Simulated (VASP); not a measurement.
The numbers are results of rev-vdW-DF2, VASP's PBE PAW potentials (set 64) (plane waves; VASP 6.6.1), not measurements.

Input for VASP

### KPOINTS
```
Automatic mesh
0
Gamma
13 13 13
0 0 0
```

**POSCAR**
```
TiN
1
    0.0000000000     2.1200000000     2.1200000000
    2.1200000000     0.0000000000     2.1200000000
    2.1200000000     2.1200000000     0.0000000000
Ti N
1 1
Direct
  0.0000000000   0.0000000000   0.0000000000
  0.5000000000   0.5000000000   0.5000000000
```

**INCAR**
```
! general
SYSTEM    =  TiN
PREC      =  Accurate
ENCUT     =  520   ! plane-wave cut-off (eV)
LREAL     =  .False.
LASPH     =  .True.

! electronic loop
EDIFF     =  1E-6
NELM      =  100
ALGO      =  Normal   ! blocked Davidson
LMAXMIX   =  4

! smearing
ISMEAR    =  1   ! Methfessel-Paxton
SIGMA     =  0.1   ! width (eV)

! functional
GGA       =  MK
LUSE_VDW  =  .True.
AGGAC     =  0.0
PARAM1    =  0.1234568
PARAM2    =  0.7114
ZAB_VDW   =  -1.8867

! ions
IBRION    =  2   ! conjugate gradients
NSW       =  60   ! most ionic steps
ISIF      =  3
EDIFFG    =  -0.01

! output
LWAVE     =  .False.
LCHARG    =  .False.
```

POTCAR, in this order: Ti_sv N (PBE.64 set). Program: vasp_std.

Output of the run:

**OSZICAR**
```
       N       E                     dE             d eps       ncg     rms          rms(c)
DAV:   1     0.146526030376E+03    0.14653E+03   -0.90822E+03  2016   0.170E+03
DAV:   2    -0.827465135826E+01   -0.15480E+03   -0.14857E+03  2148   0.419E+02
DAV:   3    -0.208011604539E+02   -0.12527E+02   -0.12200E+02  2488   0.115E+02
DAV:   4    -0.214242448098E+02   -0.62308E+00   -0.62109E+00  2740   0.247E+01
DAV:   5    -0.214438439630E+02   -0.19599E-01   -0.19597E-01  2708   0.373E+00    0.185E+01
DAV:   6    -0.165944668120E+02    0.48494E+01   -0.32277E+01  2468   0.716E+01    0.676E+00
DAV:   7    -0.162797885974E+02    0.31468E+00   -0.36125E+00  2404   0.243E+01    0.492E+00
DAV:   8    -0.163287835872E+02   -0.48995E-01   -0.10056E+00  2208   0.145E+01    0.327E+00
DAV:   9    -0.162489106207E+02    0.79873E-01   -0.21194E-01  2204   0.707E+00    0.110E+00
DAV:  10    -0.162446846332E+02    0.42260E-02   -0.70520E-02  2176   0.396E+00    0.522E-01
DAV:  11    -0.162433228951E+02    0.13617E-02   -0.68640E-03  2256   0.115E+00    0.138E-01
DAV:  12    -0.162432370984E+02    0.85797E-04   -0.10752E-03  2768   0.518E-01    0.436E-02
DAV:  13    -0.162432200815E+02    0.17017E-04   -0.16447E-04  2560   0.190E-01    0.125E-02
DAV:  14    -0.162432202976E+02   -0.21615E-06   -0.72689E-06  2392   0.338E-02
   1 F= -.16243220E+02 E0= -.16242989E+02  d E =-.162432E+02
       N       E                     dE             d eps       ncg     rms          rms(c)
DAV:   1    -0.162893372783E+02   -0.46117E-01   -0.12163E+00  2024   0.179E+01    0.211E+00
DAV:   2    -0.162460338680E+02    0.43303E-01   -0.16526E-01  2144   0.673E+00    0.583E-01
DAV:   3    -0.162408326121E+02    0.52013E-02   -0.31288E-02  2396   0.160E+00    0.208E-01
DAV:   4    -0.162409833712E+02   -0.15076E-03   -0.92272E-03  2156   0.114E+00    0.142E-01
DAV:   5    -0.162416349150E+02   -0.65154E-03   -0.12888E-03  3060   0.364E-01    0.881E-02
DAV:   6    -0.162418045025E+02   -0.16959E-03   -0.17246E-04  2196   0.122E-01    0.926E-02
DAV:   7    -0.162421732382E+02   -0.36874E-03   -0.64153E-04  3084   0.234E-01    0.118E-02
DAV:   8    -0.162421780737E+02   -0.48355E-05   -0.68945E-05  2600   0.606E-02    0.877E-03
DAV:   9    -0.162421785088E+02   -0.43511E-06   -0.21978E-06  1988   0.128E-02
   2 F= -.16242179E+02 E0= -.16241936E+02  d E =0.104179E-02
       N       E                     dE             d eps       ncg     rms          rms(c)
DAV:   1    -0.162625435533E+02   -0.20365E-01   -0.47213E-01  2024   0.113E+01    0.133E+00
DAV:   2    -0.162456779750E+02    0.16866E-01   -0.69989E-02  2164   0.430E+00    0.368E-01
DAV:   3    -0.162435150576E+02    0.21629E-02   -0.12993E-02  2400   0.105E+00    0.137E-01
DAV:   4    -0.162435371130E+02   -0.22055E-04   -0.38039E-03  2148   0.722E-01    0.870E-02
DAV:   5    -0.162437878168E+02   -0.25070E-03   -0.50156E-04  3068   0.224E-01    0.560E-02
DAV:   6    -0.162438478148E+02   -0.59998E-04   -0.65935E-05  2248   0.693E-02    0.552E-02
DAV:   7    -0.162439898985E+02   -0.14208E-03   -0.24861E-04  2992   0.136E-01    0.727E-03
DAV:   8    -0.162439910368E+02   -0.11383E-05   -0.33665E-05  2552   0.403E-02    0.662E-03
DAV:   9    -0.162439914389E+02   -0.40210E-06   -0.12351E-06  1540   0.105E-02
   3 F= -.16243991E+02 E0= -.16243756E+02  d E =-.771141E-03
```

File OUTCAR:
```
------------------------ aborting loop because EDIFF is reached ----------------------------------------
  FORCE on cell =-STRESS in cart. coord.  units (eV):
  Direction    XX          YY          ZZ          XY          YZ          ZX
  --------------------------------------------------------------------------------------
  Total        0.0048951      0.0048951      0.0048951     -0.0000000      0.0000000      0.0000000
  in kB        0.4142260      0.4142260      0.4142260     -0.0000000      0.0000000      0.0000000
  external PRESSURE =       0.4142260 kB  Pullay stress =       0.0000000 kB
  volume of cell :       18.93
      direct lattice vectors                 reciprocal lattice vectors
     0.000000000  2.115438124  2.115438124    -0.236357658  0.236357658  0.236357658
     2.115438124  0.000000000  2.115438124     0.236357658 -0.236357658  0.236357658
     2.115438124  2.115438124  0.000000000     0.236357658  0.236357658 -0.236357658
 POSITION                                       TOTAL-FORCE (eV/Angst)
 -----------------------------------------------------------------------------------
      0.00000      0.00000      0.00000        -0.000000      0.000000      0.000000
      2.11544      2.11544      2.11544         0.000000     -0.000000     -0.000000
 -----------------------------------------------------------------------------------
    total drift:                                0.000000     -0.000000     -0.000000
  FREE ENERGIE OF THE ION-ELECTRON SYSTEM (eV)
  ---------------------------------------------------
  free  energy   TOTEN  =       -16.2439914389 eV

  energy  without entropy=      -16.2432855069  energy(sigma->0) =      -16.24375613

 reached required accuracy - stopping structural energy minimisation
```
(Selected blocks of OUTCAR.)

### CONTCAR
```
TiN
   1.00000000000000
     0.0000000000000000    2.1154381240413933    2.1154381240413933
     2.1154381240413933    0.0000000000000000    2.1154381240413933
     2.1154381240413933    2.1154381240413933    0.0000000000000000
  Ti              N
     1     1
Direct
     0.0000000000000000    0.0000000000000000    0.0000000000000000
     0.5000000000000000    0.5000000000000000    0.5000000000000000
```

The compound is TiN in the rock salt structure. This run relaxes it. Symmetry was kept, so distortions that lower it aren't found. The electron count is odd and the run is not spin-polarised, which forces a metal.
